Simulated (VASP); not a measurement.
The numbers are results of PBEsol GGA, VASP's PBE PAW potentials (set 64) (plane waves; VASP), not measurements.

A VASP calculation is set up with these files.

File KPOINTS:
```
Automatic mesh
0
Gamma
6 6 6
0 0 0
```

**INCAR**
```
! general
SYSTEM   = BaTiO3
PREC     = Accurate
ENCUT    = 520   ! plane-wave cut-off (eV)
LREAL    = .FALSE.   ! projection in real space or not
LASPH    = .TRUE.   ! aspherical one-centre terms

! electronic loop
EDIFF    = 1E-7   ! SCF stop (eV)
NELM     = 100
ALGO     = Normal
LMAXMIX  = 4   ! l cut-off of mixed one-centre charges

! smearing
ISMEAR   = 0   ! Gaussian
SIGMA    = 0.01

! functional
GGA      = PS

! ions
ISIF     = 2

! output
LWAVE    = .FALSE.
LCHARG   = .FALSE.

! other
LCALCPOL = .TRUE.
DIPOL    = 0.123 0.137 0.151
```

File POSCAR:
```
BaTiO3
1
    3.9661232582     0.0000000000     0.0000000000
    0.0000000000     3.9661232582     0.0000000000
    0.0000000000     0.0000000000     4.0773199001
Ba Ti O
1 1 3
Direct
  0.0000000000   0.0000000000  -0.0072000000
  0.5000000000   0.5000000000   0.4928000000
  0.5000000000   0.5000000000   0.9928000000
  0.0000000000   0.5000000000   0.4928000000
  0.5000000000   0.0000000000   0.4928000000
```

POTCAR, in this order: Ba_sv Ti_sv O (PBE.64 set). Program: vasp_std.

The run wrote:

File OSZICAR:
```
       N       E                     dE             d eps       ncg     rms          rms(c)
DAV:   1     0.446874640218E+03    0.44687E+03   -0.21389E+04  1920   0.181E+03
DAV:   2    -0.405676515680E+01   -0.45093E+03   -0.44203E+03  2360   0.485E+02
DAV:   3    -0.503998564717E+02   -0.46343E+02   -0.44776E+02  2920   0.145E+02
DAV:   4    -0.522390982954E+02   -0.18392E+01   -0.18383E+01  2704   0.265E+01
DAV:   5    -0.523091852521E+02   -0.70087E-01   -0.70084E-01  2712   0.375E+00    0.231E+01
DAV:   6    -0.421618629271E+02    0.10147E+02   -0.69147E+01  2904   0.754E+01    0.101E+01
DAV:   7    -0.421199451726E+02    0.41918E-01   -0.10731E+01  2464   0.235E+01    0.643E+00
DAV:   8    -0.419760853133E+02    0.14386E+00   -0.15596E+00  2576   0.121E+01    0.239E+00
DAV:   9    -0.419650364648E+02    0.11049E-01   -0.23825E-01  2384   0.384E+00    0.975E-01
DAV:  10    -0.419644778899E+02    0.55857E-03   -0.98621E-02  2600   0.225E+00    0.786E-01
DAV:  11    -0.419569645326E+02    0.75134E-02   -0.66259E-02  2704   0.188E+00    0.204E-01
DAV:  12    -0.419563419643E+02    0.62257E-03   -0.38626E-03  2280   0.574E-01    0.479E-02
DAV:  13    -0.419563709628E+02   -0.28999E-04   -0.79047E-04  2816   0.202E-01    0.506E-02
DAV:  14    -0.419563419731E+02    0.28990E-04   -0.11553E-04  2280   0.719E-02    0.208E-02
DAV:  15    -0.419563373742E+02    0.45989E-05   -0.25165E-05  2560   0.260E-02    0.765E-03
DAV:  16    -0.419563372475E+02    0.12664E-06   -0.90085E-07  2560   0.711E-03    0.380E-03
DAV:  17    -0.419563372094E+02    0.38147E-07   -0.12032E-06  2592   0.842E-03    0.437E-03
DAV:  18    -0.419563369925E+02    0.21688E-06   -0.84254E-07  2480   0.855E-03    0.139E-03
DAV:  19    -0.419563369769E+02    0.15590E-07   -0.46383E-08  1112   0.183E-03
   1 F= -.41956337E+02 E0= -.41956337E+02  d E =-.517953E-30
```

OUTCAR:
```
------------------------ aborting loop because EDIFF is reached ----------------------------------------
  FORCE on cell =-STRESS in cart. coord.  units (eV):
  Direction    XX          YY          ZZ          XY          YZ          ZX
  --------------------------------------------------------------------------------------
  Total       -0.2088371     -0.2088371     -2.2566903      0.0000000     -0.0000000      0.0000000
  in kB       -5.2168833     -5.2168833    -56.3735436      0.0000000     -0.0000000      0.0000000
  external PRESSURE =     -22.2691034 kB  Pullay stress =       0.0000000 kB
  volume of cell :       64.14
      direct lattice vectors                 reciprocal lattice vectors
     3.966123258  0.000000000  0.000000000     0.252135381  0.000000000  0.000000000
     0.000000000  3.966123258  0.000000000     0.000000000  0.252135381  0.000000000
     0.000000000  0.000000000  4.077319900     0.000000000  0.000000000  0.245259147
 POSITION                                       TOTAL-FORCE (eV/Angst)
 -----------------------------------------------------------------------------------
      0.00000      0.00000      4.04796         0.000000     -0.000000     -0.000000
      1.98306      1.98306      2.00930        -0.000000      0.000000      0.000000
      1.98306      1.98306      4.04796        -0.000000     -0.000000      0.000000
      0.00000      1.98306      2.00930        -0.000000     -0.000000      0.000000
      1.98306      0.00000      2.00930        -0.000000     -0.000000     -0.000000
 -----------------------------------------------------------------------------------
    total drift:                                0.000000      0.000000      0.000050
  FREE ENERGIE OF THE ION-ELECTRON SYSTEM (eV)
  ---------------------------------------------------
  free  energy   TOTEN  =       -41.9563369769 eV

  energy  without entropy=      -41.9563369769  energy(sigma->0) =      -41.95633698

            Ionic dipole moment: p[ion]=(    28.08015    25.85912    23.12656 ) |e| Angst

 Total electronic dipole moment: p[elc]=(     0.00000     0.00000     1.17427 ) |e| Angst
```
(Selected blocks of OUTCAR.)

The compound is BaTiO3 in the tetragonal perovskite structure. The cell is the non-polar reference for a polarization calculation: the lattice is that of the relaxed polar phase (P4mm), but the ions are set at centrosymmetric positions, which gives space group P4/mmm. This structure is not itself relaxed: the forces vanish by symmetry, and a stress remains.
